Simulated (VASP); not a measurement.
Computed with PBE GGA, VASP's PBE PAW potentials (set 64) (plane waves; VASP).

VASP ran on this input.

INCAR:
```
! general
SYSTEM   =  TlCl
PREC     =  Accurate
ENCUT    =  300
LREAL    =  .FALSE.
LASPH    =  .TRUE.

! electronic loop
EDIFF    =  1E-6
NELM     =  100
ALGO     =  Normal
LMAXMIX  =  4

! smearing
ISMEAR   =  -1
SIGMA    =  0.02

! functional
GGA      =  PE

! ions
ISIF     =  2

! output
LWAVE    =  .FALSE.
LCHARG   =  .FALSE.
```

**POSCAR**
```
TlCl
3.840
  1.0000000000   0.0000000000   0.0000000000
  0.0000000000   1.0000000000   0.0000000000
  0.0000000000   0.0000000000   1.0000000000
Tl Cl
1 1
Direct
  0.0000000000   0.0000000000   0.0000000000
  0.5000000000   0.5000000000   0.5000000000
```

File KPOINTS_OPT:
```
k-points along high-symmetry lines
10
Line-mode
Reciprocal
  0.000000   0.000000   0.000000 ! GAMMA
  0.000000   0.500000   0.000000 ! X

  0.000000   0.500000   0.000000 ! X
  0.500000   0.500000   0.000000 ! M

  0.500000   0.500000   0.000000 ! M
  0.000000   0.000000   0.000000 ! GAMMA

  0.000000   0.000000   0.000000 ! GAMMA
  0.500000   0.500000   0.500000 ! R

  0.500000   0.500000   0.500000 ! R
  0.000000   0.500000   0.000000 ! X

  0.500000   0.500000   0.500000 ! R
  0.500000   0.500000   0.000000 ! M
```

KPOINTS:
```
Automatic mesh
0
Gamma
7 7 7
0 0 0
```

POTCAR, in this order: Tl_d Cl (PBE.64 set). Program: vasp_std.

Unless said otherwise, spin-orbit coupling is left out, though it shifts the bands of the heavy elements here.

Problem. What does the run give for the energy per atom (σ→0), band gap (over mesh and band path)?

Solution. 
- energy per atom (σ→0): -3.004 eV/atom
- band gap (over mesh and band path): 2.09 eV

**OSZICAR**
```
...
DAV:   9    -0.600834094896E+01    0.39895E-03   -0.21728E-03   674   0.270E-01    0.972E-02
DAV:  10    -0.600854663346E+01   -0.20568E-03   -0.52392E-04   602   0.131E-01    0.312E-02
DAV:  11    -0.600854031821E+01    0.63153E-05   -0.29115E-05   692   0.415E-02    0.909E-03
DAV:  12    -0.600854076437E+01   -0.44616E-06   -0.33670E-06   582   0.146E-02
   1 F= -.60085408E+01 E0= -.60085408E+01  d E =-.373706E-10
       N       E                     dE             ncg
       N       E                     dE             ncg
       N       E                     dE             ncg
```

The structure is a typed TlCl crystal (Pm-3m). The cell was not relaxed at this level.
